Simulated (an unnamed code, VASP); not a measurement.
# SnO2: VASP beside the unnamed code

One calculation is typed for both programs; each brings its own data sets. How far apart do they land? The cell is taken from a series of runs on this material, whose earlier steps may have relaxed, scaled, displaced or heated it; both programs get it as it stands.

Calculated with the unnamed code; plane waves, with VASP 6.6.1 beside it; PBE.

**1. Starting point**

The cell holds 3 atoms: 1 Sn and 2 O. Its edges and angles: a = 3.102 Å, b = 3.102 Å, c = 28.700 Å, α = 90.0°, β = 90.0°, γ = 120.0°. It derives from SnO2. Vacuum lies along c.

Structure file:

```xyz
3
Lattice="3.1019 0.0000 0.0000 -1.5510 2.6864 0.0000 0.0000 0.0000 28.7000" Properties=species:S:1:pos:R:3
Sn    0.0000    1.7909   10.0000
O     1.5510    0.9755   11.2304
O     1.5510    0.8155    8.7696
```

**2. VASP: single point, PBE, pair 1**

A single point takes one fixed geometry, so differences don't come from the geometry; what else differs is listed under the comparison.

Lines of VASP's logs that name or quote its potential files are left out.

The input, INCAR:

```
SYSTEM = SnO2
PREC = Accurate
ENCUT = 520
EDIFF = 1E-06
NELM = 120
ISMEAR = 0
SIGMA = 0.02
LREAL = .FALSE.
ALGO = Normal
GGA = PE
NBANDS = 19
LORBIT = 11
LWAVE = .FALSE.
LCHARG = .FALSE.
ISIF = 2
LDIPOL = .TRUE.
IDIPOL = 3
DIPOL = 0.5 0.5 0.348
LVHAR = .TRUE.
LASPH = .TRUE.
GGA_COMPAT = .FALSE.
EFERMI = MIDGAP
NELMDL = -8
KPAR = 2
```

The input, POSCAR:

```
SnO2
1.0
    3.1019443762      0.0000000000      0.0000000000
   -1.5509721881      2.6863626309      0.0000000000
    0.0000000000      0.0000000000     28.7000000000
Sn O
1 2
Direct
    0.3333333333      0.6666666667      0.3484320557
    0.6815566891      0.3631133783      0.3913020119
    0.6517766441      0.3035532883      0.3055620995
```

The input, KPOINTS:

```
Automatic mesh
0
Gamma
12 12 1
0 0 0
```

Potentials, in the order of the species: Sn_d and O (PBE family, release 64).

Launch:

```bash
> mpirun -np 2 vasp_std
```

Numbers of over 12 decimals in the logs are rounded to 6 here.

Output:

```text
[banner, memory and clock lines left out]
running    2 mpi-ranks, on    1 nodes
 distrk:  each k-point on    1 cores,    2 groups
 distr:  one band on    1 cores,    1 groups

 POSCAR found type information on POSCAR SnO
 POSCAR found :  2 types and       3 ions
 LDA part: xc-table for (Slater+PW92), standard interpolation
 POSCAR, INCAR and KPOINTS ok, starting setup
 FFT: planning ... GRIDC
 FFT: planning ... GRID_SOFT
 FFT: planning ... GRID
 WAVECAR not read
 entering main loop
       N       E                     dE             d eps       ncg     rms          rms(c)
DAV:   1     0.240932627628E+03    0.24093E+03   -0.11666E+04  1866   0.113E+03
DAV:   2     0.150247640511E+02   -0.22591E+03   -0.21838E+03  2293   0.277E+02
DAV:   3    -0.187135830223E+02   -0.33738E+02   -0.33367E+02  1947   0.129E+02
DAV:   4    -0.196963307009E+02   -0.98275E+00   -0.98210E+00  2391   0.269E+01
DAV:   5    -0.197118956503E+02   -0.15565E-01   -0.15564E-01  2194   0.341E+00
DAV:   6    -0.197125482489E+02   -0.65260E-03   -0.65259E-03  2245   0.669E-01
DAV:   7    -0.197125838510E+02   -0.35602E-04   -0.35602E-04  2406   0.126E-01
DAV:   8    -0.197125840363E+02   -0.18534E-06   -0.18534E-06  2077   0.948E-03    0.103E+01
DAV:   9    -0.167798963265E+02    0.29327E+01   -0.15178E+01  2651   0.666E+01    0.436E+00
DAV:  10    -0.167624845888E+02    0.17412E-01   -0.10469E+00  1739   0.796E+00    0.220E+00
DAV:  11    -0.167324140470E+02    0.30071E-01   -0.14275E-01  2293   0.306E+00    0.716E-01
DAV:  12    -0.167274789605E+02    0.49351E-02   -0.18219E-02  2626   0.184E+00    0.145E-01
DAV:  13    -0.167283488913E+02   -0.86993E-03   -0.26535E-03  2114   0.505E-01    0.509E-02
DAV:  14    -0.167284795270E+02   -0.13064E-03   -0.47713E-04  2718   0.266E-01    0.214E-02
DAV:  15    -0.167285853738E+02   -0.10585E-03   -0.65625E-05  2217   0.593E-02    0.156E-02
DAV:  16    -0.167286421649E+02   -0.56791E-04   -0.21722E-05  2256   0.333E-02    0.680E-03
DAV:  17    -0.167287283817E+02   -0.86217E-04   -0.12821E-05  2183   0.187E-02    0.339E-03
DAV:  18    -0.167288174161E+02   -0.89034E-04   -0.14385E-05  2110   0.209E-02    0.347E-03
DAV:  19    -0.167288479556E+02   -0.30539E-04   -0.30148E-06  1858   0.934E-03    0.153E-03
DAV:  20    -0.167288583990E+02   -0.10443E-04   -0.75382E-07  1786   0.617E-03    0.434E-04
DAV:  21    -0.167288626151E+02   -0.42161E-05   -0.20287E-07  1705   0.221E-03    0.507E-04
DAV:  22    -0.167288634353E+02   -0.82015E-06   -0.37019E-08  1733   0.105E-03
   1 F= -.16728863E+02 E0= -.16728863E+02  d E =-.112633-125
```

OUTCAR, selected parts (step 2):

```text
ion  position               nearest neighbor table
   1  0.333  0.667  0.348-   3 2.11   2 2.14   2 2.14   3 2.21   3 2.21   2 2.24
   2  0.682  0.363  0.391-   1 2.14   1 2.14   1 2.24
   3  0.652  0.304  0.306-   1 2.11   1 2.21   1 2.21

  LATTYP: Found a hexagonal cell.
 ALAT       =     3.1019443762
 C/A-ratio  =     9.2522613301

 Subroutine GETGRP returns: Found  2 space group operations
 (whereof  2 operations were pure point group operations)

The static configuration has the point symmetry C_1h.

 Found     43 irreducible k-points:

   k-points           NKPTS =     43   k-points in BZ     NKDIM =     43   number of bands    NBANDS=     19

   dimension x,y,z NGX =    24 NGY =   24 NGZ =  216
   dimension x,y,z NGXF=    48 NGYF=   48 NGZF=  432

   ENCUT  =  520.0 eV  38.22 Ry    6.18 a.u.   5.77  5.77 53.36*2*pi/ulx,y,z

   NELECT =      26.0000    total number of electrons

 k-points in reciprocal lattice and weights: Automatic mesh
   0.00000000  0.00000000  0.00000000       0.007
   0.08333333  0.00000000  0.00000000       0.028
   0.00000000  0.08333333  0.00000000       0.014
   0.16666667  0.00000000  0.00000000       0.028
   0.00000000  0.16666667  0.00000000       0.014
   0.25000000  0.00000000  0.00000000       0.028
   0.00000000  0.25000000  0.00000000       0.014
   0.33333333  0.00000000  0.00000000       0.028
   0.00000000  0.33333333  0.00000000       0.014
[...]
0.41666667  0.33333333  0.00000000       0.028
   0.33333333  0.33333333  0.00000000       0.014

 dipolmoment           0.000000      0.000000     -0.000051 electrons x Angstroem

 average (electrostatic) potential at core
       1-112.3867       2 -80.2975       3 -80.2967

 E-fermi :  -5.9259

 k-point     1 :       0.0000    0.0000    0.0000
  band No.  band energies     occupation
    ...
      9      -7.6430      2.00000
     10      -7.6325      2.00000
     11      -7.0801      2.00000
     12      -7.0692      2.00000
     13      -6.9042      2.00000
     14      -5.5903      0.00000
     15      -0.5755      0.00000
     16       1.8737      0.00000
     17       2.1103      0.00000
     18       2.2175      0.00000
    ...

 k-point     2 :       0.0833    0.0000    0.0000
  band No.  band energies     occupation
    ...
      9      -8.0297      2.00000
     10      -7.7375      2.00000
     11      -7.3284      2.00000
     12      -7.0923      2.00000
     13      -6.8677      2.00000
     14      -5.1754      0.00000
     15      -0.2409      0.00000
     16       1.9968      0.00000
     17       2.2525      0.00000
     18       2.3589      0.00000
    ...

 k-point     3 :       0.0000    0.0833    0.0000
  band No.  band energies     occupation
    ...
      9      -8.0348      2.00000
     10      -7.7262      2.00000
     11      -7.3386      2.00000
     12      -7.0805      2.00000
     13      -6.8720      2.00000
     14      -5.1798      0.00000
     15      -0.2398      0.00000
     16       1.9973      0.00000
     17       2.2523      0.00000
     18       2.3591      0.00000
    ...

  Total        0.2157528      0.4292090      0.0805016      0.0000000     -0.0081114      0.0000000
  in kB        1.4453945      2.8754039      0.5393050      0.0000000     -0.0543410      0.0000000
  external PRESSURE =       1.6200345 kB  Pullay stress =       0.0000000 kB

  energy-cutoff  :      520.00
  volume of cell :      239.16
      direct lattice vectors                 reciprocal lattice vectors
     3.101944376  0.000000000  0.000000000     0.322378444  0.186125281  0.000000000
    -1.550972188  2.686362631  0.000000000     0.000000000  0.372250562  0.000000000
     0.000000000  0.000000000 28.700000000     0.000000000  0.000000000  0.034843206

 POSITION                                       TOTAL-FORCE (eV/Angst)
 -----------------------------------------------------------------------------------
     -0.00000      1.79091     10.00000         0.000000     -0.105044      0.010498
      1.55097      0.97545     11.23037         0.000000      0.049321      0.051329
      1.55097      0.81545      8.76963         0.000000      0.055723     -0.061827
 -----------------------------------------------------------------------------------
    total drift:                                0.000000      0.000005      0.000275

  FREE ENERGIE OF THE ION-ELECTRON SYSTEM (eV)
  ---------------------------------------------------
  free  energy   TOTEN  =       -16.7288634353 eV

  energy  without entropy=      -16.7288634353  energy(sigma->0) =      -16.72886344

 vacuum level on the upper side and lower side of the slab         2.212         2.213

 total charge
# of ion       s       p       d       tot
------------------------------------------
    1        0.959   1.030  10.247  12.236
    2        1.593   3.342   0.000   4.934
    3        1.593   3.342   0.000   4.935
--------------------------------------------------
tot          4.144   7.714  10.247  22.105

[... 3 further parts left out ...]
```

The run ends at a pressure of 0.16 GPa, with forces up to 0.11 eV/Å.

**3. The unnamed code: single point, PBE, pair 1**

The unnamed code runs on its default PAW (the set named soft_2) files.

The same cell, functional, mesh and smearing now go to the unnamed code, which takes its cutoff from its data sets.

The input, input.yaml:

```yaml
crystal:
  lattice:
    - [3.1019443762, 0.0, 0.0]
    - [-1.5509721881, 2.6863626309, 0.0]
    - [0.0, 0.0, 28.7]
  atoms:
    - { symbol: Sn, position: [0.3333333333, 0.6666666667, 0.3484320557] }
    - { symbol: O, position: [0.6815566892, 0.3631133783, 0.3913020119] }
    - { symbol: O, position: [0.6517766442, 0.3035532883, 0.3055620995] }
  periodic: [true, true, false]
kpoints:
  mp_grid: { grid: [12, 12, 1] }
hamiltonian:
  xc: pbe
scf:
  occupations: { method: gaussian, width: 0.02 }
output:
  forces: true
  stress: true
  eigenvalues: true
```

Launch:

```bash
> dft run input.yaml --threads 4 --pin off --max-ram 14336MiB --backend cpu --events-out ev --progress --plain --runs-dir out
```

Output:

```text
Engine: dft, aarch64-unknown-linux-gnu
Pseudopotentials: kind: paw
Pseudopotential: Sn, paw, valence charge 14, recommended cutoff 420 eV (normal), Sn.paw
Pseudopotential: O, paw, valence charge 6, recommended cutoff 420 eV (normal), O.paw
Functional definition: PBE
  parameter kappa = 0.804
  parameter beta = 0.066725
  exchange = pbe_x(kappa = kappa, mu = beta*pi^2/3)
  correlation = pbe_c(beta = beta)
Crystal: 3 atoms, lattice volume = 239.156 Å³
Basis set: ecut = 420 eV, 4631 PW (Γ), exchange–correlation on 48×48×384 points (8 copies of the dense FFT grid, shifted against one another)
Bands: 17, of which v1, the nominal top of the filled ones, is band 13 counted from 1 (12 counted from 0)
Symmetry: 2 space group operations
Space group: Cm (ITA 8), of the structure as read, at distance tolerance 6.2e-5 Å
k-points: 43 of 144 (time reversal used)
Non-local potential: Sn, projectors of the file, l = 0: 2, l = 1: 2, l = 2: 2, l = 3: 2
Non-local potential: O, projectors of the file, l = 0: 2, l = 1: 2, l = 2: 1
PAW form: soft (Blöchl's): semilocal exchange-correlation on the pseudo side does not see the compensation charge
PAW one-centre angular grid: Sn, 590 points (default); XC on 64 Gauss nodes
PAW one-centre angular grid: O, 110 points (default); XC on 64 Gauss nodes
Initial density: superposition of atomic densities (neutral atoms: chi_scale 0, normalization atom), corrected by the library's trained network
Initial wavefunctions: pseudopotential atomic-orbital guess
Functional: x = pbe(κ = 0.804, μ = 0.219515), c = pbe(β = 0.066725)
SCF iter   1: F=—  HF=-7157.064881 eV  |F-HF|=—  |Δ(HF+E_count)|=         —  Δρ=2.50e-3  dr2=1.09e-2  ethr=1.77e-3  ⟨swp⟩=13.3  Hψ=7015  notcnv=0
preconditioner: auto → none  [insulator: Δε(μ)=0.689 eV  Ē_g=18.647 eV  σ=0.020 eV  W_gap=1.00  n_scr=16 (ndim 8)  ℏωp=12.2 eV  f_vac=0.812  D(μ)=0.00/eV (n_scr^D=0)  ε∞_Penn≈1.4]
SCF iter   2: F=—  HF=-7157.062693 eV  |F-HF|=—  |Δ(HF+E_count)|=   2.19e-3  Δρ=1.57e-3  dr2=3.61e-3  ethr=4.19e-5  ⟨swp⟩=4.9  Hψ=2647  notcnv=0
SCF iter   3: F=—  HF=-7157.061929 eV  |F-HF|=—  |Δ(HF+E_count)|=   7.63e-4  Δρ=6.55e-4  dr2=6.38e-4  ethr=1.39e-5  ⟨swp⟩=3.5  Hψ=1468  notcnv=0
SCF iter   4: F=—  HF=-7157.061883 eV  |F-HF|=—  |Δ(HF+E_count)|=   4.69e-5  Δρ=2.55e-4  dr2=1.41e-4  ethr=2.45e-6  ⟨swp⟩=3.4  Hψ=1534  notcnv=0
SCF iter   5: F=—  HF=-7157.061923 eV  |F-HF|=—  |Δ(HF+E_count)|=   4.02e-5  Δρ=3.02e-4  dr2=4.75e-4  ethr=5.43e-7  ⟨swp⟩=4.1  Hψ=1786  notcnv=0  recentre
SCF iter   6: F=—  HF=-7157.061871 eV  |F-HF|=—  |Δ(HF+E_count)|=   5.17e-5  Δρ=8.22e-5  dr2=1.45e-5  ethr=5.43e-7  ⟨swp⟩=3.3  Hψ=1199  notcnv=0
SCF iter   7: F=—  HF=-7157.061923 eV  |F-HF|=—  |Δ(HF+E_count)|=   5.18e-5  Δρ=2.19e-5  dr2=1.33e-6  ethr=5.59e-8  ⟨swp⟩=3.4  Hψ=1868  notcnv=0
SCF iter   8: F=—  HF=-7157.061924 eV  |F-HF|=—  |Δ(HF+E_count)|=   1.19e-6  Δρ=9.67e-6  dr2=2.16e-7  ethr=5.12e-9  ⟨swp⟩=3.2  Hψ=1669  notcnv=0
SCF iter   9: F=-7157.061924 eV  HF=-7157.061924 eV  |F-HF|=1.88e-9  |Δ(HF+E_count)|=   3.61e-7  Δρ=1.91e-6  dr2=1.39e-8  ethr=3.85e-10  ⟨swp⟩=14.3  Hψ=5108  notcnv=0
SCF 1 converged in 9 iterations: F = -7157.061924 eV  dr2 = 1.39e-8
  greatest PAW one-centre occupation: 0.994 electrons in one spin orbital (limit 2), on the Sn atom at site 0 (counted from 0), in its partial waves of l = 2
SCF converged after 9 iterations
Free energy (F): -7157.061924 eV
Harris-Foulkes:  -7157.061924 eV  (|F-HF|=1.88e-9)
Internal energy: -7157.061924 eV  (E = F + TS)
E sigma→0 (E₀):  -7157.061924 eV
Fermi energy:    -8.115425 eV
--- Per-component energies (eV) ---
  E_band       = -525.879002
  E_kinetic    = 535.524921
  E_local      = -45916.938606  (includes V_loc(G=0)·N_el)
  E_nonlocal   = 66.046783
  E_hartree    = 22754.759857
  E_xc         = -527.051968
  E_vxc        = -281.070495  (∫ρ·V_xc dr)
  E_paw        = -4460.101337  (= ΣΔE_a)
  E_vpaw       = -438.959225  (= ΣTr[D̂ρ^β])
  E_aug_tail   = 0.004675  (compensation charges beyond the density's cutoff)
  E_ewald      = 20390.693750
  E_smearing   = -0.000000  (= −TS)
  E_closure    = 0.000000  (closes the sum)
  Σ components = -7157.061924   (vs F -7157.061924, Δ=0.00e0)
--- Forces (eV/Å), atoms counted from 1 ---
  atom   1  Sn     0.00000000    -0.10308980     0.01040857
  atom   2  O      0.00000000     0.06109975    -0.01708435
  atom   3  O      0.00000000     0.04199032     0.00672634
  max |Σ_I F_I| component: 5.06e-5 eV/Å
--- 2D stress c σ (N/m, compression-positive) ---
        0.105101       0.000000       0.000000
        0.000000       0.515869       0.000000
        0.000000       0.000000       0.000000
  P = ½ c Tr σ = 0.3105 N/m
--- Band table (eV; the first three rows and the last of 43) ---
  k-point 0: bands = [... 9 lower, -9.8271, -9.2738, -9.2627, -9.1097, -7.7637, -2.7675, -0.3400, -0.1084]
  k-point 1: bands = [... 9 lower, -9.9207, -9.5328, -9.2741, -9.0772, -7.3554, -2.4324, -0.2172, 0.0340]
  k-point 2: bands = [... 9 lower, -10.1693, -10.1477, -9.3057, -8.9772, -6.5991, -1.6100, -0.1409, 0.2799]
  k-point 42: bands = [... 9 lower, -11.6825, -11.5032, -10.0005, -8.5325, -4.4058, -3.0255, 0.8321, 1.5619]
```

Elapsed: 5.2 s, on 4 threads of Arm Neoverse V1, shared host; peak memory 0.54 GiB.

Reading the cycles: dr2 is the Hartree energy of the density residual (eV), the measure of convergence; HF is the Harris–Foulkes estimate of the energy, which meets the free energy F at convergence.

**4. Comparison**

Known differences besides the potentials themselves: the unnamed code cuts the interaction across the vacuum, VASP repeats the sheet with a dipole correction (LDIPOL); the cutoff is 420 eV in the unnamed code and 520 eV in VASP. Total energies have different zeros and are not compared.

Compared:

| quantity | unnamed code | VASP | difference |
| --- | --- | --- | --- |
| gap on the k mesh (eV) | 0.704 | 0.671 | +0.033 |

Forces (eV/Å; atoms numbered as in POSCAR):

| atom | unnamed code x, y, z | VASP x, y, z |
| --- | --- | --- |
| Sn1 | 0.000, -0.103, 0.010 | 0.000, -0.105, 0.010 |
| O2 | 0.000, 0.061, -0.017 | 0.000, 0.049, 0.051 |
| O3 | 0.000, 0.042, 0.007 | 0.000, 0.056, -0.062 |

The forces differ by 33 meV/Å r.m.s., which is 64.8 % of the r.m.s. force of 0.051 eV/Å (both taken over all components). A gap on the mesh is an upper bound, since the band edges may lie between its points. Where the cell holds vacuum, a pressure given here is an average over it and none of the material.

**5. The unnamed code: single point, PBE, pair 2**

A single point takes one fixed geometry, so differences don't come from the geometry; what else differs is listed under the comparison.

The cell is taken from a series of runs on this material, whose earlier steps may have relaxed, scaled, displaced or heated it; both programs get it as it stands.

The input, input.yaml:

```yaml
crystal:
  lattice:
    - [3.1019443762, 0.0, 0.0]
    - [-1.5509721881, 2.6863626309, 0.0]
    - [0.0, 0.0, 28.7]
  atoms:
    - { symbol: Sn, position: [0.3333333333, 0.6666666667, 0.3484320557] }
    - { symbol: O, position: [0.692724206, 0.3854484121, 0.3913020119] }
    - { symbol: O, position: [0.6406091273, 0.2812182546, 0.3055620995] }
  periodic: [true, true, false]
kpoints:
  mp_grid: { grid: [12, 12, 1] }
hamiltonian:
  xc: pbe
scf:
  occupations: { method: gaussian, width: 0.02 }
output:
  forces: true
  stress: true
  eigenvalues: true
  write_density: true
  write_potential: true
  elf: true
  volumetric_format: npy
```

Output:

```text
[...]
Crystal: 3 atoms, lattice volume = 239.156 Å³
Basis set: ecut = 420 eV, 4631 PW (Γ), exchange–correlation on 48×48×384 points (8 copies of the dense FFT grid, shifted against one another)
Bands: 17, of which v1, the nominal top of the filled ones, is band 13 counted from 1 (12 counted from 0)
Symmetry: 2 space group operations
[...]
k-points: 43 of 144 (time reversal used)
[...]
--- Band table (eV; the first three rows and the last of 43) ---
  k-point 0: bands = [... 9 lower, -9.8373, -9.2962, -9.2606, -9.0788, -7.6951, -2.7766, -0.3400, -0.1224]
  k-point 1: bands = [... 9 lower, -9.9310, -9.5386, -9.2709, -9.0683, -7.3011, -2.4411, -0.2161, 0.0181]
  k-point 2: bands = [... 9 lower, -10.1790, -10.1309, -9.3007, -8.9855, -6.5597, -1.6226, -0.0939, 0.2757]
  k-point 42: bands = [... 9 lower, -11.6827, -11.4877, -9.9989, -8.5569, -4.3717, -2.9354, 0.6116, 1.7053]
[key lines of the parts left out:]
SCF converged after 9 iterations
Free energy (F): -7157.060775 eV
Fermi energy:    -8.098604 eV
P = ½ c Tr σ = 0.9357 N/m
```

The job ended after 8.2 s (4 threads of Arm Neoverse V1, shared host; peak memory 0.57 GiB).

**6. VASP: single point, PBE, pair 2**

The same cell, functional, mesh and smearing now go to VASP, with its own data sets.

INCAR is that of step 2.

The input, POSCAR:

```
SnO2
1.0
    3.1019443762      0.0000000000      0.0000000000
   -1.5509721881      2.6863626309      0.0000000000
    0.0000000000      0.0000000000     28.7000000000
Sn O
1 2
Direct
    0.3333333333      0.6666666667      0.3484320557
    0.6927242060      0.3854484121      0.3913020119
    0.6406091273      0.2812182546      0.3055620995
```

KPOINTS is that of step 2.

Launch:

```bash
> mpirun -np 2 vasp_std
```

Output:

```text
[... set-up lines as in an earlier step ...]
 entering main loop
       N       E                     dE             d eps       ncg     rms          rms(c)
DAV:   1     0.241026327583E+03    0.24103E+03   -0.11669E+04  1866   0.113E+03
DAV:   2     0.150029176912E+02   -0.22602E+03   -0.21832E+03  2302   0.277E+02
DAV:   3    -0.187173450618E+02   -0.33720E+02   -0.33344E+02  1933   0.129E+02
DAV:   4    -0.196997759407E+02   -0.98243E+00   -0.98180E+00  2399   0.270E+01
[...]
DAV:  20    -0.167256534700E+02   -0.11982E-04   -0.94987E-07  1771   0.716E-03    0.423E-04
DAV:  21    -0.167256575576E+02   -0.40876E-05   -0.18876E-07  1717   0.275E-03    0.420E-04
DAV:  22    -0.167256584830E+02   -0.92544E-06   -0.41283E-08  1709   0.124E-03
   1 F= -.16725658E+02 E0= -.16725658E+02  d E =-.244943-166
```

From OUTCAR (step 6):

```text
  Total        0.3285917      0.9618205      0.0479115      0.0000000     -0.1542147      0.0000000
  in kB        2.2013375      6.4435335      0.3209742      0.0000000     -1.0331317      0.0000000
  external PRESSURE =       2.9886151 kB  Pullay stress =       0.0000000 kB

 POSITION                                       TOTAL-FORCE (eV/Angst)
 -----------------------------------------------------------------------------------
     -0.00000      1.79091     10.00000         0.000000     -0.325044      0.057084
      1.55097      1.03545     11.23037        -0.000000      0.100586      0.014863
      1.55097      0.75545      8.76963         0.000000      0.224458     -0.071948
 -----------------------------------------------------------------------------------
    total drift:                                0.000000     -0.000003      0.000275

  FREE ENERGIE OF THE ION-ELECTRON SYSTEM (eV)
  ---------------------------------------------------
  free  energy   TOTEN  =       -16.7256584830 eV

  energy  without entropy=      -16.7256584830  energy(sigma->0) =      -16.72565848

[... 2 parts as in an earlier step ...]

[... 1 further part left out ...]
[key lines of the parts left out:]
E-fermi :  -5.9116
```

The run ends at a pressure of 0.30 GPa, with forces up to 0.33 eV/Å.

[end of part 1 of 2]

[Lines on the potential files, build, host, timing and source positions are cut from VASP's logs without a mark.]

[Logs are printed without paths, hosts, clocks, repeated set-up lines and the standing remarks that a program may print on its own settings, such as how far it seeks lower states.]

[Hosts, paths, dates, database ids (printed as entryN), source tags and the programs' standing remarks are cut or masked in the printed files.]

[VASP runs that did not converge can be left out without a line of their own.]
